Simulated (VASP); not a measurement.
## HfO2 (111), 5 units in VASP

Wanted: how HfO2 (111), 5 units relaxes, and what it costs to take an electron out.

Method: PBE; plane waves and PAW (O, Hf), in VASP 6.6.1.

### 1. The structure

The cell holds 15 atoms: 10 O and 5 Hf. Cell: a = 3.592 Å, b = 3.592 Å, c = 31.198 Å, α = 90.0°, β = 90.0°, γ = 120.0°. It derives from HfO2 (fluorite HfO2). Vacuum lies along c.

Coordinates:

```
O Hf
1.0
     3.59210    0.00000    0.00000
    -1.79605    3.11085    0.00000
     0.00000    0.00000   31.19823
O Hf
10 5
Direct
  0.66667 0.33333 0.28848
  0.00000 0.00000 0.33548
  0.33333 0.66667 0.38249
  0.66667 0.33333 0.42949
  0.00000 0.00000 0.47650
  0.33333 0.66667 0.52350
  0.66667 0.33333 0.57051
  0.00000 0.00000 0.61751
  0.33333 0.66667 0.66452
  0.66667 0.33333 0.71152
  0.33333 0.66667 0.31198
  0.00000 0.00000 0.40599
  0.66667 0.33333 0.50000
  0.33333 0.66667 0.59401
  0.00000 0.00000 0.68802
```

### 2. Relaxing the slab

All atoms relax at the fixed cell.

The input, INCAR:

```
SYSTEM = HfO2
PREC = Normal
ENCUT = 400
EDIFF = 1E-05
NELM = 120
ISMEAR = 0
SIGMA = 0.05
LREAL = Auto
ALGO = Fast
GGA = PE
NBANDS = 55
LASPH = .TRUE.
LORBIT = 11
LWAVE = .FALSE.
LCHARG = .FALSE.
KPAR = 4
IBRION = 2
NSW = 40
ISIF = 2
EDIFFG = -0.03
POTIM = 0.4
MAXMIX = 40
IDIPOL = 3
LDIPOL = .TRUE.
DIPOL = 0.5 0.5 0.5
```

The input, POSCAR:

```
HfO2
1.0
    3.5921024500      0.0000000000      0.0000000000
   -1.7960512200      3.1108519700      0.0000000000
    0.0000000000      0.0000000000     31.1982271537
O Hf
10 5
Direct
    0.6666666700      0.3333333300      0.2884779304
    0.0000000000      0.0000000000      0.3354828347
    0.3333333300      0.6666666700      0.3824877391
    0.6666666700      0.3333333300      0.4294926435
    0.0000000000      0.0000000000      0.4764975478
    0.3333333300      0.6666666700      0.5235024522
    0.6666666700      0.3333333300      0.5705073565
    0.0000000000      0.0000000000      0.6175122609
    0.3333333300      0.6666666700      0.6645171653
    0.6666666700      0.3333333300      0.7115220696
    0.3333333300      0.6666666700      0.3119803825
    0.0000000000      0.0000000000      0.4059901913
    0.6666666700      0.3333333300      0.5000000000
    0.3333333300      0.6666666700      0.5940098087
    0.0000000000      0.0000000000      0.6880196175
```

The input, KPOINTS:

```
Automatic mesh
0
Gamma
12 12 1
0 0 0
```

The projector-augmented-wave data sets are O and Hf (PBE family, release 64).

The run is started by

```
$ mpirun -np 4 vasp_std
```

What it wrote:

```text
[banner, memory and clock lines left out]
running    4 mpi-ranks, on    1 nodes
 distrk:  each k-point on    1 cores,    4 groups
 distr:  one band on    1 cores,    1 groups

 POSCAR found type information on POSCAR O Hf
 POSCAR found :  2 types and      15 ions
 LDA part: xc-table for (Slater+PW92), standard interpolation
 POSCAR, INCAR and KPOINTS ok, starting setup
 FFT: planning ... GRIDC
 FFT: planning ... GRID_SOFT
 FFT: planning ... GRID
 WAVECAR not read
 entering main loop
       N       E                     dE             d eps       ncg     rms          rms(c)
DAV:   1     0.587250438848E+03    0.58725E+03   -0.32185E+04  2114   0.101E+03
DAV:   2    -0.105721819578E+03   -0.69297E+03   -0.66649E+03  3008   0.284E+02
DAV:   3    -0.178968948753E+03   -0.73247E+02   -0.72673E+02  2436   0.103E+02
DAV:   4    -0.180695576271E+03   -0.17266E+01   -0.17222E+01  2708   0.168E+01
DAV:   5    -0.180741233636E+03   -0.45657E-01   -0.45640E-01  2564   0.252E+00    0.499E+01
RMM:   6    -0.150277203007E+03    0.30464E+02   -0.12366E+02  2090   0.378E+01    0.274E+01
RMM:   7    -0.150761980364E+03   -0.48478E+00   -0.23293E+01  2239   0.124E+01    0.885E+00
RMM:   8    -0.150418645542E+03    0.34333E+00   -0.23448E+00  2094   0.590E+00    0.258E+00
RMM:   9    -0.150440073492E+03   -0.21428E-01   -0.72250E-01  2223   0.287E+00    0.122E+00
RMM:  10    -0.150448256819E+03   -0.81833E-02   -0.17890E-01  2446   0.119E+00    0.854E-01
RMM:  11    -0.150442796216E+03    0.54606E-02   -0.16878E-02  2139   0.419E-01    0.137E-01
RMM:  12    -0.150442781080E+03    0.15136E-04   -0.11085E-02  2195   0.308E-01    0.151E-01
RMM:  13    -0.150442698832E+03    0.82248E-04   -0.55195E-03  2092   0.266E-01    0.943E-02
RMM:  14    -0.150443129368E+03   -0.43054E-03   -0.12307E-03  2202   0.894E-02    0.699E-02
RMM:  15    -0.150443829954E+03   -0.70059E-03   -0.87119E-04  2106   0.959E-02    0.297E-02
RMM:  16    -0.150444188201E+03   -0.35825E-03   -0.18847E-04  2140   0.375E-02    0.299E-02
RMM:  17    -0.150444474565E+03   -0.28636E-03   -0.43081E-05  1710   0.205E-02    0.886E-03
RMM:  18    -0.150444546981E+03   -0.72416E-04   -0.86407E-06  1340   0.904E-03    0.746E-03
RMM:  19    -0.150444608447E+03   -0.61467E-04   -0.52531E-06  1306   0.715E-03    0.533E-03
RMM:  20    -0.150444627209E+03   -0.18761E-04   -0.22703E-06  1188   0.450E-03    0.536E-03
RMM:  21    -0.150444637242E+03   -0.10033E-04   -0.21681E-06  1178   0.468E-03    0.523E-03
RMM:  22    -0.150444640453E+03   -0.32113E-05   -0.39176E-07   708   0.242E-03
   1 F= -.15044464E+03 E0= -.15044464E+03  d E =-.150445E+03
 curvature:   0.00 expect dE= 0.000E+00 dE for cont linesearch  0.000E+00
 trial: gam= 0.00000 g(F)=  0.161E+00 g(S)=  0.000E+00 ort = 0.000E+00 (trialstep = 0.100E+01)
 search vector abs. value=  0.161E+00
 bond charge predicted
       N       E                     dE             d eps       ncg     rms          rms(c)
DAV:   1    -0.150513987941E+03   -0.69351E-01   -0.14032E+01  2209   0.164E+01    0.121E+00
RMM:   2    -0.150554141434E+03   -0.40153E-01   -0.58230E-01  2090   0.303E+00    0.176E+00
RMM:   3    -0.150511141717E+03    0.43000E-01   -0.26092E-01  2090   0.193E+00    0.609E-01
RMM:   4    -0.150514429451E+03   -0.32877E-02   -0.51389E-02  2173   0.777E-01    0.545E-01
RMM:   5    -0.150510626169E+03    0.38033E-02   -0.90394E-03  2130   0.318E-01    0.373E-01
RMM:   6    -0.150510050436E+03    0.57573E-03   -0.25306E-02  2098   0.511E-01    0.123E-01
RMM:   7    -0.150510036791E+03    0.13645E-04   -0.26446E-03  2103   0.189E-01    0.578E-02
RMM:   8    -0.150510548779E+03   -0.51199E-03   -0.80878E-04  2238   0.929E-02    0.419E-02
RMM:   9    -0.150510783164E+03   -0.23439E-03   -0.27532E-04  2062   0.505E-02    0.410E-02
RMM:  10    -0.150510815261E+03   -0.32097E-04   -0.14307E-04  2053   0.419E-02    0.103E-02
RMM:  11    -0.150510860209E+03   -0.44948E-04   -0.63758E-05  1878   0.257E-02    0.133E-02
RMM:  12    -0.150510875195E+03   -0.14986E-04   -0.84156E-06  1336   0.995E-03    0.124E-02
RMM:  13    -0.150510874652E+03    0.54288E-06   -0.72350E-06  1330   0.102E-02
   2 F= -.15051087E+03 E0= -.15051087E+03  d E =-.662342E-01
[... from here on, the cycles between the ionic steps are left out ...]
   3 F= -.15051349E+03 E0= -.15051349E+03  d E =-.688451E-01
   4 F= -.15052761E+03 E0= -.15052761E+03  d E =-.141236E-01
   5 F= -.15052866E+03 E0= -.15052866E+03  d E =-.151765E-01
   6 F= -.15052957E+03 E0= -.15052957E+03  d E =-.907984E-03
   7 F= -.15052958E+03 E0= -.15052958E+03  d E =-.916736E-03
   8 F= -.15053048E+03 E0= -.15053048E+03  d E =-.898095E-03
   9 F= -.15053101E+03 E0= -.15053101E+03  d E =-.142821E-02
  10 F= -.15053154E+03 E0= -.15053154E+03  d E =-.195625E-02
  11 F= -.15053224E+03 E0= -.15053224E+03  d E =-.700020E-03
  12 F= -.15053358E+03 E0= -.15053358E+03  d E =-.204537E-02
  13 F= -.15053391E+03 E0= -.15053391E+03  d E =-.331802E-03
  14 F= -.15053450E+03 E0= -.15053450E+03  d E =-.917182E-03
  15 F= -.15053464E+03 E0= -.15053464E+03  d E =-.106110E-02
  16 F= -.15053467E+03 E0= -.15053467E+03  d E =-.108612E-02
  17 F= -.15053510E+03 E0= -.15053510E+03  d E =-.431503E-03
  18 F= -.15053518E+03 E0= -.15053518E+03  d E =-.512388E-03
  19 F= -.15053590E+03 E0= -.15053590E+03  d E =-.719451E-03
  20 F= -.15053640E+03 E0= -.15053640E+03  d E =-.122104E-02
  21 F= -.15053645E+03 E0= -.15053645E+03  d E =-.127329E-02
  22 F= -.15053646E+03 E0= -.15053646E+03  d E =-.128138E-02
  23 F= -.15053688E+03 E0= -.15053688E+03  d E =-.415687E-03
  24 F= -.15053714E+03 E0= -.15053714E+03  d E =-.683449E-03
 curvature:  -1.09 expect dE=-0.483E-03 dE for cont linesearch -0.609E-06
 trial: gam= 0.10158 g(F)=  0.442E-03 g(S)=  0.000E+00 ort =-0.439E-04 (trialstep = 0.457E+00)
 search vector abs. value=  0.469E-03
 bond charge predicted
       N       E                     dE             d eps       ncg     rms          rms(c)
DAV:   1    -0.150537293168E+03   -0.15058E-03   -0.17008E-02  2438   0.612E-01    0.336E-02
RMM:   2    -0.150537280315E+03    0.12853E-04   -0.35708E-04  2090   0.785E-02    0.326E-02
RMM:   3    -0.150537332601E+03   -0.52286E-04   -0.67880E-05  1956   0.299E-02    0.473E-02
RMM:   4    -0.150537308642E+03    0.23959E-04   -0.11157E-05  1353   0.124E-02    0.302E-02
RMM:   5    -0.150537297339E+03    0.11303E-04   -0.23758E-05  1459   0.127E-02    0.200E-02
RMM:   6    -0.150537290272E+03    0.70666E-05   -0.25283E-05  1519   0.124E-02
  25 F= -.15053729E+03 E0= -.15053729E+03  d E =-.146472E-03
 trial-energy change:   -0.000146  1 .order   -0.000161   -0.000200   -0.000122
 step:   1.1715(harm=  1.1715)  dis= 0.00210  next Energy=  -150.537400 (dE=-0.256E-03)
 reached required accuracy - stopping structural energy minimisation
```

It took 5.2 min on 4 MPI ranks of Intel Xeon 6975P-C (Granite Rapids), shared host; peak memory 1.4 GiB.

The logs omit lines about the potential files and the build; timing stands in the text.

OUTCAR, selected parts (step 2):

```text
ion  position               nearest neighbor table
   1  0.667  0.333  0.288-  11 2.20  11 2.20  11 2.20
   2  0.000  0.000  0.335-  11 2.20  12 2.20  11 2.20  11 2.20
   3  0.333  0.667  0.382-  12 2.20  11 2.20  12 2.20  12 2.20
   4  0.667  0.333  0.429-  12 2.20  13 2.20  12 2.20  12 2.20
   5  0.000  0.000  0.476-  13 2.20  12 2.20  13 2.20  13 2.20
   6  0.333  0.667  0.524-  13 2.20  13 2.20  14 2.20  13 2.20
   7  0.667  0.333  0.571-  14 2.20  14 2.20  13 2.20  14 2.20
   8  0.000  0.000  0.618-  14 2.20  15 2.20  14 2.20  14 2.20
   9  0.333  0.667  0.665-  15 2.20  14 2.20  15 2.20  15 2.20
  10  0.667  0.333  0.712-  15 2.20  15 2.20  15 2.20
  11  0.333  0.667  0.312-   1 2.20   2 2.20   1 2.20   3 2.20   2 2.20   2 2.20   1 2.20  12 3.59
                            12 3.59  12 3.59
  12  0.000  0.000  0.406-   3 2.20   4 2.20   5 2.20   2 2.20   3 2.20   4 2.20   4 2.20   3 2.20
                            13 3.59  11 3.59  13 3.59  13 3.59  11 3.59  11 3.59
  13  0.667  0.333  0.500-   6 2.20   5 2.20   6 2.20   7 2.20   4 2.20   5 2.20   5 2.20   6 2.20
                            14 3.59  12 3.59  14 3.59  12 3.59  12 3.59  14 3.59
  14  0.333  0.667  0.594-   7 2.20   8 2.20   7 2.20   6 2.20   9 2.20   8 2.20   8 2.20   7 2.20
                            13 3.59  13 3.59  15 3.59  15 3.59  15 3.59  13 3.59
  15  0.000  0.000  0.688-  10 2.20   9 2.20   8 2.20  10 2.20   9 2.20  10 2.20   9 2.20  14 3.59
                            14 3.59  14 3.59

  LATTYP: Found a hexagonal cell.
 ALAT       =     3.5921024500
 C/A-ratio  =     8.6852275479

 Subroutine GETGRP returns: Found 12 space group operations
 (whereof  6 operations were pure point group operations)

The static configuration has the point symmetry C_3v.
 The point group associated with its full space group is D_3d.

 Found     19 irreducible k-points:

   k-points           NKPTS =     19   k-points in BZ     NKDIM =     19   number of bands    NBANDS=     55

   dimension x,y,z NGX =    18 NGY =   18 NGZ =  160
   dimension x,y,z NGXF=    36 NGYF=   36 NGZF=  320

   ENCUT  =  400.0 eV  29.40 Ry    5.42 a.u.   5.86  5.86 50.88*2*pi/ulx,y,z

   NELECT =      80.0000    total number of electrons

 k-points in reciprocal lattice and weights: Automatic mesh
   0.00000000  0.00000000  0.00000000       0.007
   0.08333333  0.00000000  0.00000000       0.042
   0.16666667  0.00000000  0.00000000       0.042
   0.25000000  0.00000000  0.00000000       0.042
   0.33333333  0.00000000  0.00000000       0.042
   0.41666667  0.00000000  0.00000000       0.042
   0.50000000  0.00000000  0.00000000       0.021
   0.08333333  0.08333333  0.00000000       0.042
   0.16666667  0.08333333  0.00000000       0.083
[...]
0.33333333  0.25000000  0.00000000       0.083
   0.33333333  0.33333333  0.00000000       0.014

 dipolmoment           0.000000      0.000000     -0.000000 electrons x Angstroem

 average (electrostatic) potential at core
       1 -74.5994       2 -75.3111       3 -75.6760       4 -75.5508       5 -75.4716
       6 -75.4716       7 -75.5508       8 -75.6760       9 -75.3111      10 -74.5994
      11 -42.2003      12 -42.2560      13 -42.2954      14 -42.2560      15 -42.2003

 E-fermi :  -1.3534

 k-point     1 :       0.0000    0.0000    0.0000
  band No.  band energies     occupation
    ...
     36      -2.3988      2.00000
     37      -2.1031      2.00000
     38      -2.1025      2.00000
     39      -2.0309      2.00000
     40      -2.0303      2.00000
     41       2.3563      0.00000
     42       2.3564      0.00000
     43       2.6775      0.00000
     44       2.6776      0.00000
     45       2.9518      0.00000
    ...

 k-point     2 :       0.0833    0.0000    0.0000
  band No.  band energies     occupation
    ...
     36      -2.3597      2.00000
     37      -2.1297      2.00000
     38      -2.1225      2.00000
     39      -2.0475      2.00000
     40      -2.0338      2.00000
     41       2.4239      0.00000
     42       2.4396      0.00000
     43       2.6891      0.00000
     44       2.7288      0.00000
     45       2.8962      0.00000
    ...

 k-point     3 :       0.1667    0.0000    0.0000
  band No.  band energies     occupation
    ...
     36      -2.2989      2.00000
     37      -2.1978      2.00000
     38      -2.1018      2.00000
     39      -2.0975      2.00000
     40      -2.0755      2.00000
     41       2.6077      0.00000
     42       2.6533      0.00000
     43       2.7131      0.00000
     44       2.8640      0.00000
     45       2.8805      0.00000
    ...

  Total      -14.7568571    -14.7568571     -6.2025700     -0.0000000      0.0000000      0.0000000
  in kB      -67.8182344    -67.8182341    -28.5052124     -0.0000001      0.0000000      0.0000000
  external PRESSURE =     -54.7138936 kB  Pullay stress =       0.0000000 kB

  energy-cutoff  :      400.00
  volume of cell :      348.62
      direct lattice vectors                 reciprocal lattice vectors
     3.592102450  0.000000000  0.000000000     0.278388496  0.160727673  0.000000000
    -1.796051220  3.110851970  0.000000000     0.000000000  0.321455347  0.000000000
     0.000000000  0.000000000 31.198227154     0.000000000  0.000000000  0.032053103

 POSITION                                       TOTAL-FORCE (eV/Angst)
 -----------------------------------------------------------------------------------
      1.79605      1.03695      9.03665         0.000000     -0.000000     -0.021233
     -1.79605      3.11085     10.53945         0.000000     -0.000000      0.016834
     -0.00000      2.07390     11.94510         0.000000     -0.000000      0.005758
      1.79605      1.03695     13.40035        -0.000000     -0.000000      0.022047
      0.00000      0.00000     14.87677         0.000000     -0.000000     -0.024381
     -0.00000      2.07390     16.32146        -0.000000      0.000000      0.024381
      1.79605      1.03695     17.79788         0.000000     -0.000000     -0.022047
      1.79605      3.11085     19.25313        -0.000000     -0.000000     -0.005758
     -0.00000      2.07390     20.65878        -0.000000     -0.000000     -0.016834
      1.79605      1.03695     22.16158        -0.000000      0.000000      0.021233
     -0.00000      2.07390      9.81882        -0.000000      0.000000      0.019878
      0.00000      0.00000     12.67651        -0.000000     -0.000000      0.005760
      1.79605      1.03695     15.59911        -0.000000     -0.000000      0.000000
     -0.00000      2.07390     18.52172        -0.000000     -0.000000     -0.005760
     -0.00000      0.00000     21.37941         0.000000     -0.000000     -0.019878
 -----------------------------------------------------------------------------------
    total drift:                               -0.000024      0.000014      0.000007

  FREE ENERGIE OF THE ION-ELECTRON SYSTEM (eV)
  ---------------------------------------------------
  free  energy   TOTEN  =      -150.5372902724 eV

  energy  without entropy=     -150.5372902724  energy(sigma->0) =     -150.53729027

 reached required accuracy - stopping structural energy minimisation

 vacuum level on the upper side and lower side of the slab         4.660         4.660

 total charge
# of ion       s       p       d       tot
------------------------------------------
    1        1.582   3.461   0.000   5.042
    2        1.588   3.565   0.000   5.153
    3        1.588   3.563   0.000   5.151
    4        1.587   3.558   0.000   5.144
    5        1.587   3.558   0.000   5.145
    6        1.587   3.558   0.000   5.145
    7        1.587   3.558   0.000   5.144
    8        1.588   3.563   0.000   5.151
    9        1.588   3.565   0.000   5.153
   10        1.582   3.461   0.000   5.042
   11        0.457   0.671   1.881   3.010
   12        0.472   0.751   1.974   3.196
   13        0.466   0.738   1.947   3.151
   14        0.472   0.751   1.974   3.196
   15        0.457   0.671   1.881   3.010
--------------------------------------------------
tot         18.187  38.991   9.657  66.835

[... 3 further parts left out ...]
```

The gap is read on the k-mesh alone, so it is an upper bound where the band edges lie off the mesh. The data set Hf keeps the semicore shell frozen, which is cheaper and a little less accurate. The run keeps the 12 symmetry operations of its start, so it cannot find a distortion of lower symmetry.

Relaxation path (22 of 25):

```tsv
step	energy less that of the first step (eV)	largest force (eV/Å)
1	0.0000	1.1579
2	-0.0662	0.5208
3	-0.0688	0.4874
4	-0.0830	0.1334
6	-0.0849	0.0652
7	-0.0849	0.0620
8	-0.0858	0.0502
9	-0.0864	0.0681
10	-0.0869	0.1030
11	-0.0876	0.0716
12	-0.0889	0.1100
14	-0.0899	0.0594
15	-0.0900	0.0855
16	-0.0900	0.1680
17	-0.0905	0.1386
18	-0.0905	0.1243
19	-0.0913	0.0693
20	-0.0918	0.1112
22	-0.0918	0.0864
23	-0.0922	0.0599
24	-0.0925	0.0405
25	-0.0927	0.0244
```

The atoms that moved most (Å):

```tsv
atom	dx	dy	dz	length
Hf11	0.000	0.000	0.086	0.086
Hf15	0.000	0.000	-0.086	0.086
O2	0.000	0.000	0.073	0.073
O9	0.000	0.000	-0.073	0.073
O1	0.000	0.000	0.037	0.037
O10	0.000	0.000	-0.037	0.037
O3	0.000	0.000	0.012	0.012
O8	0.000	0.000	-0.012	0.012
```

The relaxed structure:

```xyz
15
Lattice="3.5921 0.0000 0.0000 -1.7961 3.1109 0.0000 0.0000 0.0000 31.1982" Properties=species:S:1:pos:R:3
O     1.7961    1.0370    9.0366
O     0.0000    0.0000   10.5394
O     0.0000    2.0739   11.9451
O     1.7961    1.0370   13.4003
O     0.0000    0.0000   14.8768
O     0.0000    2.0739   16.3215
O     1.7961    1.0370   17.7979
O     0.0000    0.0000   19.2531
O     0.0000    2.0739   20.6588
O     1.7961    1.0370   22.1616
Hf    0.0000    2.0739    9.8188
Hf    0.0000    0.0000   12.6765
Hf    1.7961    1.0370   15.5991
Hf    0.0000    2.0739   18.5217
Hf    0.0000    0.0000   21.3794
```

Numbers from this step:

* electronic cycles: 170
* electrons: 80
* free energy (TOTEN): -150.5373 eV
* Fermi energy: -1.353 eV
* metallic: no
* dipole moment: 0, 0, 0 e·Å
* gap on the k-mesh: 3.945 eV
* least direct gap on the k-mesh: 3.945 eV

The run ended after 25 ionic steps, 0.093 eV below its first step, once the forces on the free atoms met EDIFFG = -0.03.

(Part 1 of 3 ends here.)

[Lines on the potential files, build, host, timing and source positions are cut from VASP's logs without a mark.]

[Logs are printed without paths, hosts, clocks, repeated set-up lines and the standing remarks that a program may print on its own settings, such as how far it seeks lower states.]

[Hosts, paths, dates, database ids (printed as entryN), source tags and the programs' standing remarks are cut or masked in the printed files.]

[Runs that stopped without an error message from VASP are left out.]

[In band tables of VASP the shares of atoms and orbitals are scaled to a sum of 1 inside the atoms' spheres.]
